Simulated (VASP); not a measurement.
Consider the following.

```yaml
crystal:
  lattice:
    - [0.00000, 3.34557, 3.34557]
    - [3.34557, 0.00000, 3.34557]
    - [3.34557, 3.34557, 0.00000]
  atoms:
    - { symbol: Sn, position: [0.00000, 0.00000, 0.00000] }
    - { symbol: Sn, position: [0.25000, 0.25000, 0.25000] }
```

Calculation: r2SCAN meta-GGA, VASP's PBE PAW potentials (set 64) (plane waves; VASP). Settings: 520 eV cut-off, 10×10×10 Γ-centred mesh, first-order Methfessel-Paxton smearing of 0.10 eV, potentials Sn_d.

Unless said otherwise, spin-orbit coupling is left out, though it shifts the bands of the heavy elements here.

**Question.** What does the run give for the energy per atom (σ→0), pressure, band gap (on the k-mesh) with the smallest direct gap where there is one?

**Answer.** 
* **band gap (on the k-mesh)**: none (metal, semimetal or under 0.01 eV)
* **energy per atom (σ→0)**: -24.733 eV/atom
* **pressure**: -2.17 GPa

Total energies compare only between runs with the same potentials, cut-off and functional.

The compound is Sn in the diamond structure, grey tin, stable below 13 °C. This cell is one point of a volume scan, at 1.06 of the reference volume.
